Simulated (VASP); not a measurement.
Method: PBE GGA with spin-orbit coupling, VASP's PBE PAW potentials (set 64) (plane waves; VASP).

Input for VASP

File KPOINTS_OPT:
```
k-points along high-symmetry lines
8
Line-mode
Reciprocal
  0.000000   0.000000   0.000000 ! GAMMA
  0.000000   0.500000   0.000000 ! X

  0.000000   0.500000   0.000000 ! X
  0.500000   0.500000   0.000000 ! M

  0.500000   0.500000   0.000000 ! M
  0.000000   0.000000   0.000000 ! GAMMA

  0.000000   0.000000   0.000000 ! GAMMA
  0.500000   0.500000   0.500000 ! R

  0.500000   0.500000   0.500000 ! R
  0.000000   0.500000   0.000000 ! X

  0.500000   0.500000   0.500000 ! R
  0.500000   0.500000   0.000000 ! M
```

### KPOINTS
```
Automatic mesh
0
Gamma
6 6 6
0 0 0
```

### INCAR
```
SYSTEM=TlBr
PREC=Accurate; ENCUT=400; LREAL=.FALSE.
LASPH=.TRUE.
EDIFF=1E-6; NELM=100; ALGO=Normal
LMAXMIX=4
ISMEAR=0; SIGMA=0.05
GGA=PE; GGA_COMPAT=.FALSE.
MAGMOM=6*0; LSORBIT=.TRUE.
LWAVE=.FALSE.; LCHARG=.FALSE.
```

**POSCAR**
```
TlBr
1
    4.0457287512     0.0000000000    -0.0000000000
    0.0000000000     4.0457287512     0.0000000000
   -0.0000000000     0.0000000000     4.0457287512
Tl Br
1 1
Direct
  0.0000000000   0.0000000000   0.0000000000
  0.5000000000   0.5000000000   0.5000000000
```

POTCAR, in this order: Tl_d Br (PBE.64 set). Program: vasp_ncl.

Output

File OSZICAR:
```
       N       E                     dE             d eps       ncg     rms          rms(c)
DAV:   1     0.987587749909E+02    0.98759E+02   -0.83862E+03  1176   0.101E+03
DAV:   2    -0.470406593875E+00   -0.99229E+02   -0.96109E+02  1344   0.235E+02
DAV:   3    -0.599711797349E+01   -0.55267E+01   -0.55032E+01  1256   0.481E+01
DAV:   4    -0.604400684175E+01   -0.46889E-01   -0.46878E-01  1228   0.522E+00
DAV:   5    -0.604448184388E+01   -0.47500E-03   -0.47500E-03  1244   0.547E-01    0.326E+00
DAV:   6    -0.578110191888E+01    0.26338E+00   -0.39715E-01  1224   0.376E+00    0.202E+00
DAV:   7    -0.575661084784E+01    0.24491E-01   -0.13520E-01  1172   0.179E+00    0.141E+00
DAV:   8    -0.575679300434E+01   -0.18216E-03   -0.95593E-03  1216   0.526E-01    0.626E-01
DAV:   9    -0.575716241157E+01   -0.36941E-03   -0.43657E-03  1140   0.577E-01    0.110E-01
DAV:  10    -0.575714350602E+01    0.18906E-04   -0.53847E-04  1248   0.155E-01    0.511E-02
DAV:  11    -0.575722124490E+01   -0.77739E-04   -0.12740E-04  1152   0.696E-02    0.141E-02
DAV:  12    -0.575722533544E+01   -0.40905E-05   -0.66598E-06  1204   0.191E-02    0.767E-03
DAV:  13    -0.575722588915E+01   -0.55371E-06   -0.20282E-06   988   0.973E-03
   1 F= -.57572259E+01 E0= -.57572259E+01  d E =-.284565E-17  mag=     0.0000     0.0000    -0.0000
       N       E                     dE             ncg
       N       E                     dE             ncg
       N       E                     dE             ncg
```

File OUTCAR:
```
------------------------ aborting loop because EDIFF is reached ----------------------------------------
  FORCE on cell =-STRESS in cart. coord.  units (eV):
  Direction    XX          YY          ZZ          XY          YZ          ZX
  --------------------------------------------------------------------------------------
  Total       -0.0326576     -0.0326576     -0.0326576      0.0000000      0.0000000      0.0000000
  in kB       -0.7901399     -0.7901399     -0.7901399      0.0000000      0.0000000      0.0000000
  external PRESSURE =      -0.7901399 kB  Pullay stress =       0.0000000 kB
  volume of cell :       66.22
      direct lattice vectors                 reciprocal lattice vectors
     4.045728751  0.000000000  0.000000000     0.247174257  0.000000000  0.000000000
     0.000000000  4.045728751  0.000000000     0.000000000  0.247174257  0.000000000
     0.000000000  0.000000000  4.045728751     0.000000000  0.000000000  0.247174257
  FREE ENERGIE OF THE ION-ELECTRON SYSTEM (eV)
  ---------------------------------------------------
  free  energy   TOTEN  =        -5.7572258892 eV

  energy  without entropy=       -5.7572258892  energy(sigma->0) =       -5.75722589

 Ion:    1  E_soc:     -0.3707226

 Ion:    2  E_soc:     -0.0602970
```
(Selected blocks of OUTCAR.)

The compound is TlBr in the CsCl type structure. It was relaxed first.
